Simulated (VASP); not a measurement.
Method: PBE GGA, VASP's PBE PAW potentials (set 64) (plane waves; VASP 6.6.1).

VASP ran on this input.

File POSCAR:
```
FeAl
1
    2.9105820000     0.0000000000     0.0000000000
    0.0000000000     2.9105820000     0.0000000000
    0.0000000000     0.0000000000     2.9105820000
Al Fe
1 1
Direct
  0.5000000000   0.5000000000   0.5000000000
  0.0000000000   0.0000000000   0.0000000000
```

KPOINTS:
```
Automatic mesh
0
Gamma
11 11 11
0 0 0
```

### INCAR
```
SYSTEM  =  FeAl
PREC  =  Accurate; ENCUT  =  150; LREAL  =  F
LASPH  =  T
EDIFF  =  1E-6; NELM  =  100; ALGO  =  Normal
LMAXMIX  =  4
ISMEAR  =  0; SIGMA  =  0.1
GGA  =  PE
ISIF  =  2
LWAVE  =  F; LCHARG  =  F
```

POTCAR, in this order: Al Fe (PBE.64 set). Program: vasp_std.

Output

File OSZICAR:
```
       N       E                     dE             d eps       ncg     rms          rms(c)
DAV:   1     0.730085491279E+00    0.73009E+00   -0.24666E+03  1106   0.380E+02
DAV:   2    -0.137539452863E+02   -0.14484E+02   -0.13783E+02  1168   0.844E+01
DAV:   3    -0.139957301439E+02   -0.24178E+00   -0.23984E+00  1173   0.909E+00
DAV:   4    -0.139962580898E+02   -0.52795E-03   -0.52782E-03  1168   0.422E-01
DAV:   5    -0.139962597705E+02   -0.16806E-05   -0.16811E-05  1169   0.181E-02    0.382E+01
DAV:   6    -0.150494914566E+02   -0.10532E+01   -0.17491E+02  1020   0.975E+01    0.242E+01
DAV:   7    -0.756375683107E+01    0.74857E+01   -0.61590E+01  1021   0.523E+01    0.904E+00
DAV:   8    -0.743954477264E+01    0.12421E+00   -0.10184E+00  1054   0.880E+00    0.124E+00
DAV:   9    -0.742185129016E+01    0.17693E-01   -0.11441E-01  1056   0.211E+00    0.236E-01
DAV:  10    -0.742191592064E+01   -0.64630E-04   -0.77331E-04  1083   0.261E-01    0.111E-01
DAV:  11    -0.742191064727E+01    0.52734E-05   -0.12406E-05  1162   0.258E-02    0.589E-02
DAV:  12    -0.742190536872E+01    0.52785E-05   -0.42674E-05  1040   0.454E-02    0.214E-02
DAV:  13    -0.742190551801E+01   -0.14929E-06   -0.28269E-07   514   0.448E-03
   1 F= -.74219055E+01 E0= -.74164982E+01  d E =-.108147E-01
```

File OUTCAR:
```
------------------------ aborting loop because EDIFF is reached ----------------------------------------
  FORCE on cell =-STRESS in cart. coord.  units (eV):
  Direction    XX          YY          ZZ          XY          YZ          ZX
  --------------------------------------------------------------------------------------
  Total      -44.6340124    -44.6340124    -44.6340124     -0.0000000      0.0000000     -0.0000000
  in kB    -2900.2604096  -2900.2604096  -2900.2604096     -0.0000000      0.0000000     -0.0000000
  external PRESSURE =   -2900.2604096 kB  Pullay stress =       0.0000000 kB
  volume of cell :       24.66
      direct lattice vectors                 reciprocal lattice vectors
     2.910582000  0.000000000  0.000000000     0.343573897  0.000000000  0.000000000
     0.000000000  2.910582000  0.000000000     0.000000000  0.343573897  0.000000000
     0.000000000  0.000000000  2.910582000     0.000000000  0.000000000  0.343573897
 POSITION                                       TOTAL-FORCE (eV/Angst)
 -----------------------------------------------------------------------------------
      1.45529      1.45529      1.45529         0.000000      0.000000      0.000000
      0.00000      0.00000      0.00000         0.000000      0.000000      0.000000
 -----------------------------------------------------------------------------------
    total drift:                                0.000000      0.000000     -0.000000
  FREE ENERGIE OF THE ION-ELECTRON SYSTEM (eV)
  ---------------------------------------------------
  free  energy   TOTEN  =        -7.4219055180 eV

  energy  without entropy=       -7.4110908647  energy(sigma->0) =       -7.41649819
```
(Selected blocks of OUTCAR.)

### OUTCAR
```
 val. band max:        7.0177216594   @ k =   0.3636   0.1818   0.0000

 cond. band min:       7.0515311799   @ k =   0.4545   0.4545   0.2727


 Fermi energy:         7.0432510593

 k-point     1 :       0.0000    0.0000    0.0000
  band No.  band energies     occupation
      1      -2.5835      2.00000
      2       5.8551      2.00000
      3       5.8551      2.00000
      4       7.4925      0.00000
      5       7.4925      0.00000
      6       7.4925      0.00000
      7      13.7239      0.00000
      8      13.7239      0.00000
      9      13.7239      0.00000

 k-point     2 :       0.0909    0.0000    0.0000
  band No.  band energies     occupation
      1      -2.4335      2.00000
      2       5.8199      2.00000
      3       5.9099      2.00000
      4       7.4200      0.00000
      5       7.4200      0.00000
      6       7.5229      0.00000
      7      12.7023      0.00000
      8      13.9400      0.00000
      9      13.9400      0.00000

 k-point     3 :       0.1818    0.0000    0.0000
  band No.  band energies     occupation
      1      -1.9890      2.00000
      2       5.4060      2.00000
      3       5.9710      2.00000
      4       6.8533      1.99278
      5       6.8533      1.99278
      6       7.1641      0.08752
      7      10.9871      0.00000
      8      14.5785      0.00000
      9      14.5785      0.00000

 k-point     4 :       0.2727    0.0000    0.0000
  band No.  band energies     occupation
      1      -1.2631      2.00000
      2       4.5072      2.00000
      3       6.1045      2.00000
      4       6.3766      2.00000
      5       6.3766      2.00000
      6       7.2103      0.01819
      7       9.1986      0.00000
      8      15.4865      0.00000
      9      15.4865      0.00000

 k-point     5 :       0.3636    0.0000    0.0000
  band No.  band energies     occupation
      1      -0.2812      2.00000
      2       3.5105      2.00000
      3       6.0566      2.00000
...
```

At this cut-off the stress carries a Pulay error, which pulls relaxed volumes low.

The structure is a typed FeAl crystal. The cell was not relaxed at this level. The run is one of a series of settings (ENCUT = 150 against the base run), some of them coarse on purpose. The run is not spin-polarised, so no magnetic state was tried. The electron count is odd and the run is not spin-polarised, which forces a metal.
